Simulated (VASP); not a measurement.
# MgTe in VASP: single point with LDA

Aim: the single point of MgTe with LDA.

All numbers are computed with VASP 6.6.1; they aren't measurements. Logs are shortened: lines on timing, memory, paths and dates and some standing lists are left out, and cuts for length are marked.

## Step 1: The structure

The cell holds a slab with vacuum, 6 atoms: a = 4.540 Å, b = 4.540 Å, c = 26.314 Å, α = 90.00°, β = 90.00°, γ = 120.00°.

The cell was built by a generator and needn't be a form met in nature.

## Step 2: Single point, LDA

INCAR

```
PREC = Accurate
ENCUT = 520
EDIFF = 1E-6
ISMEAR = -1
SIGMA = 0.03
LREAL = F
LASPH = T
NELM = 80
ALGO = Normal
ISIF = 2
LWAVE = F
LCHARG = F
LDIPOL = T
IDIPOL = 3
DIPOL = 0.5 0.5 0.500
GGA = CA
NBANDS = 21
```

KPOINTS

```
regular mesh
0
Gamma
  12 12 1
```

POSCAR

```
MgTe
1.0
    4.5399999982      0.0000000000      0.0000000000
   -2.2699999991      3.9317553316      0.0000000000
    0.0000000000      0.0000000000     26.3137500000
Te Mg
3 3
Direct
    0.6666666667      0.3333333333      0.3635446509
    0.3333333333      0.6666666667      0.4957208564
    0.6666666667      0.3333333333      0.6338157718
    0.3333333333      0.6666666667      0.3788548783
    0.6666666667      0.3333333333      0.5236028085
    0.3333333333      0.6666666667      0.6044610341
```

Potentials or basis: VASP PAW LDA potentials, release 64 (Te, Mg).

Run with:

```bash
$ cat potpaw_LDA.64/Te/POTCAR potpaw_LDA.64/Mg/POTCAR > POTCAR
$ mpirun -np 1 vasp_std > vasp.out
```

OUTCAR:

```text
PREC = Accurate
   ENCUT = 520
   EDIFF = 1E-6
   ISMEAR = -1
   LREAL = F
   LASPH = T
   NELM = 80
   ISIF = 2
   GGA = CA

 ion  position               nearest neighbor table
   1  0.667  0.333  0.364-   4 2.65   4 2.65   4 2.65
   2  0.333  0.667  0.496-   5 2.72   5 2.72   5 2.72   6 2.86   4 3.08
   3  0.667  0.333  0.634-   6 2.73   6 2.73   6 2.73   5 2.90
   4  0.333  0.667  0.379-   1 2.65   1 2.65   1 2.65   2 3.08
   5  0.667  0.333  0.524-   2 2.72   2 2.72   2 2.72   3 2.90   6 3.38   6 3.38   6 3.38
   6  0.333  0.667  0.604-   3 2.73   3 2.73   3 2.73   2 2.86   5 3.38   5 3.38   5 3.38

  LATTYP: Found a hexagonal cell.
 ALAT       =     4.5399999982
 C/A-ratio  =     5.7959801785

  Lattice vectors:

 A1 = (   4.5399999982,   0.0000000000,   0.0000000000)
 A2 = (  -2.2699999991,   3.9317553316,   0.0000000000)
 A3 = (   0.0000000000,   0.0000000000,  26.3137500000)

Analysis of symmetry for initial positions (statically):
=====================================================================
 Subroutine PRICEL returns:
 Original cell was already a primitive cell.

 Routine SETGRP: Setting up the symmetry group for a
 hexagonal supercell.

 Subroutine GETGRP returns: Found  6 space group operations
 (whereof  6 operations were pure point group operations)
 out of a pool of 24 trial point group operations.

The static configuration has the point symmetry C_3v.

Analysis of symmetry for dynamics (positions and initial velocities):
=====================================================================
 Subroutine PRICEL returns:
 Original cell was already a primitive cell.

 Routine SETGRP: Setting up the symmetry group for a
 hexagonal supercell.

 Subroutine GETGRP returns: Found  6 space group operations
 (whereof  6 operations were pure point group operations)
 out of a pool of 24 trial point group operations.

The dynamic configuration has the point symmetry C_3v.

 Subroutine INISYM returns: Found  6 space group operations
 (whereof  6 operations are pure point group operations),
 and found     1 'primitive' translations

----------------------------------------------------------------------------------------

                                     Primitive cell

  volume of cell :     469.7049

  direct lattice vectors                    reciprocal lattice vectors
     4.539999998  0.000000000  0.000000000     0.220264317  0.127169663  0.000000000
    -2.269999999  3.931755332  0.000000000     0.000000000  0.254339326  0.000000000
[... 97 lines left out ...]
   PSTRESS=    0.0 pullay stress
   NELECT =      24.0000    total number of electrons
   NUPDOWN=      -1.0000    fix difference up-down
   EMIN   =  10.00;   EMAX   =-10.00  energy-range for DOS
   EFERMI =   0.00;   METHOD = LEGACY
   ISMEAR =    -1;   SIGMA  =   0.03  broadening in eV -4-tet -1-fermi 0-gaus
   EFERMI_NEDOS =   21; number of points for ismear=-14 and -15
   IALGO  =     38    algorithm
   IMIX   =      4    mixing-type and parameters
     AMIX     =   0.40;   BMIX     =  1.00
     AMIX_MAG =   1.60;   BMIX_MAG =  1.00
  volume/ion in A,a.u.               =      78.28       528.29
  Fermi-wavevector in a.u.,A,eV,Ry     =   0.607487  1.147984  5.021098  0.369040
  Thomas-Fermi vector in A             =   1.661967
   LORBIT       =      0    0 simple, 1 ext, 2 COOP (PROOUT), +10 PAW based schemes
   GGA     = CA    functional components
   LHFCALC =     F    Hartree Fock is set to
   AEXX    =    0.0000 exact exchange contribution
   IVDW    =     0    specifies the selected vdW correction
   LEPSILON=     F    determine dielectric tensor
   LRPA    =     F    only Hartree local field effects (RPA)
 non-spin polarized calculation
  energy-cutoff  :      520.00
  volume of cell :      469.70
 maximum number of plane-waves:     12775
 NGX is ok and might be reduce to    36
   NGX = 17   NGY = 17   NGZ = 97

 dipolmoment           0.000000      0.000000      0.000002 electrons x Angstroem

 number of electron      24.0000001 magnetization

 dipolmoment           0.000000      0.000000     -0.135253 electrons x Angstroem

 Free energy of the ion-electron system (eV)
  ---------------------------------------------------
  ext. energy  EPLUGINS =         0.00000000
  ---------------------------------------------------
  free energy    TOTEN  =       -21.00121194 eV

  energy without entropy =      -21.00121194  energy(sigma->0) =      -21.00121194

 E-fermi :  -1.5448     XC(G=0):  -3.7490

 val. band max:       -2.1751808724   @ k =   0.3333   0.3333   0.0000
 cond. band min:      -0.5647841172   @ k =   0.0000   0.0000   0.0000
 fundamental gap:      1.6103967551
 Fermi energy:        -1.5447916164

 k-point     1 :       0.0000    0.0000    0.0000
  band No.  band energies     occupation
      1     -13.7604      2.00000
      2     -13.2047      2.00000
      3     -11.9025      2.00000
      4      -6.3293      2.00000
      5      -4.2743      2.00000
      6      -4.0027      2.00000
[... 445 lines left out ...]
     20       3.3135      0.00000
     21       4.1672      0.00000

------------------------ aborting loop because EDIFF is reached ----------------------------------------

 vacuum level on the upper side and lower side of the slab       (xc-potential included)        -0.830         0.514

  FORCE on cell =-STRESS in cart. coord.  units (eV):
  Direction    XX          YY          ZZ          XY          YZ          ZX
  --------------------------------------------------------------------------------------
  -------------------------------------------------------------------------------------
  Total        1.7315703      1.7315703     -0.0266344     -0.0000000      0.0000000      0.0000000
  in kB        5.9064379      5.9064379     -0.0908509     -0.0000000      0.0000000      0.0000000
  external PRESSURE =       3.9073416 kB  Pullay stress =       0.0000000 kB

 VOLUME and BASIS-vectors are now :
 -----------------------------------------------------------------------------
  energy-cutoff  :      520.00
  volume of cell :      469.70
      direct lattice vectors                 reciprocal lattice vectors
     4.539999998  0.000000000  0.000000000     0.220264317  0.127169663  0.000000000
    -2.269999999  3.931755332  0.000000000     0.000000000  0.254339326  0.000000000
     0.000000000  0.000000000 26.313750000     0.000000000  0.000000000  0.038002945

 POSITION                                       TOTAL-FORCE (eV/Angst)
 -----------------------------------------------------------------------------------
      2.27000      1.31059      9.56622        -0.000000     -0.000000      0.004588
     -0.00000      2.62117     13.04427        -0.000000      0.000000     -0.016083
      2.27000      1.31059     16.67807        -0.000000     -0.000000      0.005894
     -0.00000      2.62117      9.96909         0.000000     -0.000000      0.007104
      2.27000      1.31059     13.77795         0.000000      0.000000      0.002148
     -0.00000      2.62117     15.90564        -0.000000      0.000000     -0.003652
 -----------------------------------------------------------------------------------
    total drift:                               -0.000000      0.000000     -0.000263

  FREE ENERGIE OF THE ION-ELECTRON SYSTEM (eV)
  ---------------------------------------------------
  free  energy   TOTEN  =       -21.0012119384 eV

  energy  without entropy=      -21.0012119384  energy(sigma->0) =      -21.00121194

 vacuum level on the upper side and lower side of the slab         2.586         3.959
```

OSZICAR:

```text
N       E                     dE             d eps       ncg     rms          rms(c)
DAV:   1     0.125275343902E+03    0.12528E+03   -0.67179E+03   798   0.770E+02
DAV:   2    -0.561387299733E+01   -0.13089E+03   -0.12628E+03  1180   0.130E+02
DAV:   3    -0.211791822197E+02   -0.15565E+02   -0.15470E+02   968   0.468E+01
DAV:   4    -0.218832266082E+02   -0.70404E+00   -0.70376E+00  1255   0.120E+01
[... 15 lines left out ...]
DAV:  20    -0.210012032046E+02   -0.23040E-05   -0.10295E-07   935   0.119E-03    0.311E-03
DAV:  21    -0.210012066167E+02   -0.34121E-05   -0.86980E-08   866   0.871E-04    0.113E-03
DAV:  22    -0.210012093018E+02   -0.26851E-05   -0.12085E-07   906   0.798E-04    0.205E-03
DAV:  23    -0.210012109458E+02   -0.16440E-05   -0.35837E-08   764   0.500E-04    0.166E-03
DAV:  24    -0.210012119384E+02   -0.99268E-06   -0.20515E-08   800   0.418E-04
   1 F= -.21001212E+02 E0= -.21001212E+02  d E =-.694378E-10
```

Wall time 5.7 min (1 thread of AMD EPYC 7R13 (Zen 3), shared host); peak memory 0.49 GiB.

Results:

* Free energy: -21.0012 eV
* Largest force: 0.016 eV/Å
* Band gap on the k mesh: 1.61 eV, indirect (least direct gap 1.79 eV)

Forces in eV/Å, atoms in the order of the input:
```
Te   0.000  0.000  0.005
Te   0.000  0.000 -0.016
Te   0.000  0.000  0.006
Mg   0.000  0.000  0.007
Mg   0.000  0.000  0.002
Mg   0.000  0.000 -0.004
```

Caveat: spin-orbit coupling is left out, which moves the levels of the heavy elements.
